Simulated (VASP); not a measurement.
# Si4I in VASP: a series of runs, part 2 of 2

VASP 6.6.1.

### Step 3. Work function, PBE

INCAR reads:

```
SYSTEM = Si4I
ALGO     = Fast           ! electronic algorithm
DIPOL    = 0.5 0.5 0.500
EDIFF    = 1E-7           ! SCF threshold, eV
ENCUT    = 520            ! plane-wave cutoff, eV
GGA      = PE             ! functional
IDIPOL   = 3            
ISIF     = 2              ! what is computed and relaxed
ISMEAR   = 0              ! smearing method
KPAR     = 4            
LASPH    = .True.         ! aspherical terms in the spheres
LCHARG   = .True.         ! write CHGCAR
LDIPOL   = .True.       
LREAL    = .False.        ! projectors in reciprocal space
LVACPOTAV= .True.       
LVHAR    = .True.       
LWAVE    = .False.        ! write WAVECAR
NELM     = 60             ! most SCF steps
PREC     = Accurate       ! precision mode
SIGMA    = 0.03           ! smearing width, eV
```

KPOINTS reads:

```
k-points
0
Gamma
  8 8 1
  0 0 0
```

POSCAR reads:

```
Si4I                                    
1.0
    3.8668983000      0.0000000000      0.0000000000
   -1.9334491000      3.3488322000      0.0000000000
    0.0000000000      0.0000000000     37.1812019600
  Si              I             
     8     2
Direct
     0.0000000000000000    0.0000000000000000    0.3622909569684331
     0.6666669999999968    0.3333330000000032    0.3830068368690525
     0.6666669999999968    0.3333330000000032    0.4468034111337428
     0.3333330000000032    0.6666669999999968    0.4681197602568927
     0.3333330000000032    0.6666669999999968    0.5318829397431104
     0.0000000000000000    0.0000000000000000    0.5531992988662612
     1.0000000000000000    0.0000000000000000    0.6169931631309473
     0.6666669999999968    0.3333330000000032    0.6377090430315669
     0.6666669999999968    0.3333330000000032    0.7039891989767388
     0.0000000000000000    0.0000000000000000    0.2960108010232609
```

Potentials or basis: VASP PAW PBE potentials, release 64 (Si, I).

Run with:

```
$ cat potpaw_PBE.64/Si/POTCAR potpaw_PBE.64/I/POTCAR > POTCAR
$ mpirun -np 4 vasp_std > vasp.out
```

OUTCAR:

```text
SYSTEM = Si4I
   EDIFF = 1E-7
   ENCUT = 520
   GGA = PE
   ISIF = 2
   ISMEAR = 0
   LASPH = .True.
   LREAL = .False.
   NELM = 60
   PREC = Accurate

 ion  position               nearest neighbor table
   1  0.000  0.000  0.362-   2 2.36   2 2.36   2 2.36  10 2.46
   2  0.667  0.333  0.383-   1 2.36   1 2.36   1 2.36   3 2.37
   3  0.667  0.333  0.447-   4 2.37   4 2.37   4 2.37   2 2.37
   4  0.333  0.667  0.468-   3 2.37   3 2.37   3 2.37   5 2.37
   5  0.333  0.667  0.532-   6 2.37   6 2.37   6 2.37   4 2.37
   6  0.000  0.000  0.553-   5 2.37   5 2.37   5 2.37   7 2.37
   7  0.000  0.000  0.617-   8 2.36   8 2.36   8 2.36   6 2.37
   8  0.667  0.333  0.638-   7 2.36   7 2.36   7 2.36   9 2.46
   9  0.667  0.333  0.704-   8 2.46
  10  0.000  0.000  0.296-   1 2.46

  LATTYP: Found a hexagonal cell.
 ALAT       =     3.8668983000
 C/A-ratio  =     9.6152520898

  Lattice vectors:

 A1 = (   3.8668983000,   0.0000000000,   0.0000000000)
 A2 = (  -1.9334491000,   3.3488322000,   0.0000000000)
 A3 = (   0.0000000000,   0.0000000000,  37.1812019600)

Analysis of symmetry for initial positions (statically):
=====================================================================
 Subroutine PRICEL returns:
 Original cell was already a primitive cell.

 Routine SETGRP: Setting up the symmetry group for a
 hexagonal supercell.

 Subroutine GETGRP returns: Found 12 space group operations
 (whereof  6 operations were pure point group operations)
 out of a pool of 24 trial point group operations.

The static configuration has the point symmetry C_3v.
 The point group associated with its full space group is D_3d.

Analysis of symmetry for dynamics (positions and initial velocities):
=====================================================================
 Subroutine PRICEL returns:
 Original cell was already a primitive cell.

 Routine SETGRP: Setting up the symmetry group for a
 hexagonal supercell.

 Subroutine GETGRP returns: Found 12 space group operations
 (whereof  6 operations were pure point group operations)
 out of a pool of 24 trial point group operations.

The dynamic configuration has the point symmetry C_3v.
 The point group associated with its full space group is D_3d.

 Subroutine INISYM returns: Found 12 space group operations
 (whereof  6 operations are pure point group operations),
 and found     1 'primitive' translations

----------------------------------------------------------------------------------------

                                     Primitive cell

  volume of cell :     481.4815

  direct lattice vectors                    reciprocal lattice vectors
     3.866898300  0.000000000  0.000000000     0.258605198  0.149305775  0.000000000
    -1.933449100  3.348832200  0.000000000     0.000000000  0.298611558  0.000000000
     0.000000000  0.000000000 37.181201960     0.000000000  0.000000000  0.026895311

  length of vectors
     3.866898300  3.866898308 37.181201960     0.298611558  0.298611558  0.026895311

  position of ions in fractional coordinates (direct lattice)
     0.000000000  0.000000000  0.362290957
     0.666667000  0.333333000  0.383006837
     0.666667000  0.333333000  0.446803411
[... 60 lines left out ...]
   number of dos      NEDOS =    301   number of ions     NIONS =     10
   total plane-waves  NPLWV = 252000
   dimension x,y,z NGX =    30 NGY =   30 NGZ =  280
   dimension x,y,z NGXF=    60 NGYF=   60 NGZF=  560
   ions per type =               8   2
   NGX,Y,Z   is equivalent  to a cutoff of  12.90, 12.90, 12.52 a.u.
   NGXF,Y,Z  is equivalent  to a cutoff of  25.80, 25.80, 25.04 a.u.
 SYSTEM =  Si4I
   PREC   = accura    normal or accurate (medium, high low for compatibility)
   ISTART =      0    job   : 0-new  1-cont  2-samecut
   ICHARG =      2    charge: 1-file 2-atom 10-const
   ISPIN  =      1    spin polarized calculation?
   LNONCOLLINEAR =      F non collinear calculations
   LSORBIT =      F    spin-orbit coupling
   LASPH  =      T    aspherical Exc in radial PAW
   ENCUT  =  520.0 eV  38.22 Ry    6.18 a.u.   7.19  7.19 69.13*2*pi/ulx,y,z
   NELM   =     60;   NELMIN=  2; NELMDL= -5     # of ELM steps
   EDIFF  = 0.1E-06   stopping-criterion for ELM
   LREAL  =      F    real-space projection
   EDIFFG = 0.1E-05   stopping-criterion for IOM
   NSW    =      0    number of steps for IOM
   IBRION =     -1    ionic relax: 0-MD 1-quasi-New 2-CG
   NFREE  =      0    steps in history (QN), initial steepest desc. (CG)
   ISIF   =      2    stress and relaxation
   ISYM   =      2    0-nonsym 1-usesym 2-fastsym
   POTIM  = 0.5000    time-step for ionic-motion
   TEBEG  =    0.0;   TEEND  =   0.0 temperature during run
   PSTRESS=    0.0 pullay stress
   NELECT =      46.0000    total number of electrons
   NUPDOWN=      -1.0000    fix difference up-down
   EMIN   =  10.00;   EMAX   =-10.00  energy-range for DOS
   EFERMI =   0.00;   METHOD = LEGACY
   ISMEAR =     0;   SIGMA  =   0.03  broadening in eV -4-tet -1-fermi 0-gaus
   EFERMI_NEDOS =   21; number of points for ismear=-14 and -15
   IALGO  =     68    algorithm
   IMIX   =      4    mixing-type and parameters
     AMIX     =   0.40;   BMIX     =  1.00
     AMIX_MAG =   1.60;   BMIX_MAG =  1.00
  volume/ion in A,a.u.               =      48.15       324.92
  Fermi-wavevector in a.u.,A,eV,Ry     =   0.748401  1.414272  7.620675  0.560104
  Thomas-Fermi vector in A             =   1.844680
   LORBIT       =      0    0 simple, 1 ext, 2 COOP (PROOUT), +10 PAW based schemes
   GGA     = PE    functional components
   LHFCALC =     F    Hartree Fock is set to
   AEXX    =    0.0000 exact exchange contribution
   IVDW    =     0    specifies the selected vdW correction
   LEPSILON=     F    determine dielectric tensor
   LRPA    =     F    only Hartree local field effects (RPA)
 non-spin polarized calculation
 RMM-DIIS sequential band-by-band and
 Gauss-broadening in eV      SIGMA  =   0.03
  energy-cutoff  :      520.00
  volume of cell :      481.48
 maximum number of plane-waves:     13007
 NGX is ok and might be reduce to    30
   NGX = 15   NGY = 15   NGZ =139

 number of electron      46.0000001 magnetization

 dipolmoment           0.000000      0.000000     -0.000849 electrons x Angstroem

 Free energy of the ion-electron system (eV)
  ---------------------------------------------------
  ext. energy  EPLUGINS =         0.00000000
  ---------------------------------------------------
  free energy    TOTEN  =       -46.76691996 eV

  energy without entropy =      -46.76691996  energy(sigma->0) =      -46.76691996

 E-fermi :   0.6022     XC(G=0):  -4.7654

 val. band max:        0.4452925472   @ k =   0.0000   0.0000   0.0000
 cond. band min:       0.8685529602   @ k =   0.5000  -0.0000   0.0000
 fundamental gap:      0.4232604130
 Fermi energy:         0.6022172193

 k-point     1 :       0.0000    0.0000    0.0000
  band No.  band energies     occupation
      1     -12.9472      2.00000
      2     -12.9353      2.00000
      3     -11.6081      2.00000
      4     -11.0701      2.00000
      5     -10.3543      2.00000
      6      -9.7488      2.00000
[... 309 lines left out ...]
     28       3.1759      0.00000
     29       4.0088      0.00000

------------------------ aborting loop because EDIFF is reached ----------------------------------------

  FORCE on cell =-STRESS in cart. coord.  units (eV):
  Direction    XX          YY          ZZ          XY          YZ          ZX
  --------------------------------------------------------------------------------------
  -------------------------------------------------------------------------------------
  Total        3.6591550      3.6591551     -0.3168533      0.0000001      0.0000000     -0.0000000
  in kB       12.1762015     12.1762017     -1.0543610      0.0000002      0.0000000     -0.0000000
  external PRESSURE =       7.7660141 kB  Pullay stress =       0.0000000 kB

 VOLUME and BASIS-vectors are now :
 -----------------------------------------------------------------------------
  energy-cutoff  :      520.00
  volume of cell :      481.48
      direct lattice vectors                 reciprocal lattice vectors
     3.866898300  0.000000000  0.000000000     0.258605198  0.149305775  0.000000000
    -1.933449100  3.348832200  0.000000000     0.000000000  0.298611558  0.000000000
     0.000000000  0.000000000 37.181201960     0.000000000  0.000000000  0.026895311

 POSITION                                       TOTAL-FORCE (eV/Angst)
 -----------------------------------------------------------------------------------
      0.00000      0.00000     13.47041        -0.000000     -0.000000      0.009255
      1.93345      1.11628     14.24065         0.000000     -0.000000      0.010048
      1.93345      1.11628     16.61269         0.000000     -0.000000      0.004667
     -0.00000      2.23256     17.40526         0.000000     -0.000000      0.004731
     -0.00000      2.23256     19.77605        -0.000000      0.000000     -0.004731
      0.00000      0.00000     20.56861        -0.000000     -0.000000     -0.004667
      0.00000      0.00000     22.94055        -0.000000      0.000000     -0.010048
      1.93345      1.11628     23.71079        -0.000000     -0.000000     -0.009255
      1.93345      1.11628     26.17516        -0.000000     -0.000000     -0.005429
      0.00000      0.00000     11.00604         0.000000     -0.000000      0.005429
 -----------------------------------------------------------------------------------
    total drift:                               -0.001156      0.000668     -0.039918

  FREE ENERGIE OF THE ION-ELECTRON SYSTEM (eV)
  ---------------------------------------------------
  free  energy   TOTEN  =       -46.7669199618 eV

  energy  without entropy=      -46.7669199618  energy(sigma->0) =      -46.76691996

 vacuum level on the upper side and lower side of the slab         4.925         4.937
```

It took 4.3 min on 4 MPI ranks of Intel Xeon Platinum 8375C at 2.90GHz (Ice Lake), shared host; peak memory 0.63 GiB.

Results:

| Property | Result |
| --- | --- |
| Free energy | -46.7669 eV |
| Largest force | 0.010 eV/Å |
| Band gap on the k mesh | 0.42 eV, indirect (least direct gap 1.09 eV) |
| Ionisation potential of the upper face | 4.48 eV |

Forces on the atoms (eV/Å):
```
Si   0.000  0.000  0.009
Si   0.000  0.000  0.010
Si   0.000  0.000  0.005
Si   0.000  0.000  0.005
Si   0.000  0.000 -0.005
Si   0.000  0.000 -0.005
Si   0.000  0.000 -0.010
Si   0.000  0.000 -0.009
I    0.000  0.000 -0.005
I    0.000  0.000  0.005
```

Levels at points of the mesh, in eV from the valence-band top:
```
           k point  band 19  band 20  band 21  band 22  band 23  band 24  band 25  band 26  band 27  band 28
(0.00, 0.00, 0.00)    -0.80    -0.07    -0.07     0.00     0.00     1.09     1.26     1.62     1.73     2.28
(0.50, 0.00, 0.00)    -2.52    -2.10    -1.99    -0.90    -0.86     0.42     0.72     0.85     1.32     1.33
```

Caveat: spin-orbit coupling is left out, which moves the levels of the heavy elements.
